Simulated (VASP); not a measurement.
A hop in Ru (hcp): Cu adatom between hollow sites of the close-packed face, in a supercell of 28 atoms. Nudged elastic band with 3 images between relaxed ends, without a climbing image, so the barrier is a lower bound. Computed with PBE GGA, VASP's PBE PAW potentials (set 64) (plane waves; VASP 6.6.1). Run with PREC = Normal, LREAL = Auto, ISYM = 0, 400 eV cut-off, 2×2×1 Monkhorst-Pack mesh, first-order Methfessel-Paxton smearing of 0.10 eV, potentials Ru Cu.

The cell holds a wide vacuum, so values per volume refer to the whole cell.

First end (POSCAR):

```
CuRu27
1.0
     8.148031    0.000000    0.000000
     4.074015    7.056402    0.000000
     0.000000    0.000000   20.406646
Ru Cu
27 1
Direct
     0.999918    0.999917    0.450498
     0.333265    0.999959    0.450340
     0.666554    0.000358    0.450841
     0.999959    0.333264    0.450340
     0.333933    0.333933    0.451150
     0.665853    0.333675    0.451128
     0.000357    0.666554    0.450841
     0.333676    0.665853    0.451128
     0.666500    0.666500    0.450972
     0.890578    0.221514    0.551965
     0.221379    0.221379    0.552031
     0.555870    0.221565    0.551785
     0.889219    0.555506    0.552059
     0.221565    0.555870    0.551785
     0.555772    0.555772    0.551838
     0.888740    0.888740    0.552080
     0.221514    0.890578    0.551965
     0.555506    0.889219    0.552059
     0.999945    0.999945    0.653154
     0.333338    0.000032    0.653305
     0.666229    0.000708    0.653292
     0.000032    0.333339    0.653305
     0.332134    0.332133    0.653364
     0.668732    0.332350    0.653343
     0.000708    0.666230    0.653292
     0.332349    0.668732    0.653343
     0.666300    0.666300    0.653254
     0.444519    0.444519    0.751943
```

Last end:

```
CuRu27
1.0
     8.148031    0.000000    0.000000
     4.074015    7.056402    0.000000
     0.000000    0.000000   20.406646
Ru Cu
27 1
Direct
     1.000158    1.000157    0.450844
     0.332968    1.000364    0.450609
     0.666654    0.000086    0.450651
     1.000364    0.332968    0.450609
     0.333206    0.333206    0.450552
     0.666188    0.334730    0.451287
     0.000087    0.666654    0.450651
     0.334729    0.666188    0.451287
     0.665943    0.665943    0.451356
     0.889950    0.221208    0.551933
     0.222115    0.222115    0.552818
     0.555573    0.221070    0.551833
     0.890186    0.555409    0.551971
     0.221070    0.555573    0.551833
     0.555403    0.555403    0.552130
     0.888801    0.888801    0.551668
     0.221208    0.889950    0.551932
     0.555409    0.890186    0.551970
     0.999968    0.999968    0.652932
     0.333203    0.000276    0.653736
     0.666717    0.000024    0.653068
     0.000276    0.333203    0.653736
     0.333138    0.333138    0.653695
     0.667755    0.330735    0.653248
     0.000025    0.666717    0.653068
     0.330734    0.667755    0.653248
     0.668133    0.668134    0.653277
     0.555595    0.555594    0.750457
```

Problem. Predict the energy profile and the barrier.

Solution. 
```csv
image,path length (Å),E − E(first end) (eV)
0,0.00,0.000
1,0.39,0.034
2,0.79,0.050
3,1.18,-0.015
4,1.58,-0.069
```
The highest image is number 2 (counting the first end as 0), 0.79 Å along the path. The barrier is 0.05 eV forward and 0.12 eV back; the ends differ by -0.07 eV.

The cell is a thin slab with vacuum, built from Ru (hcp): Cu adatom between hollow sites of the close-packed face.
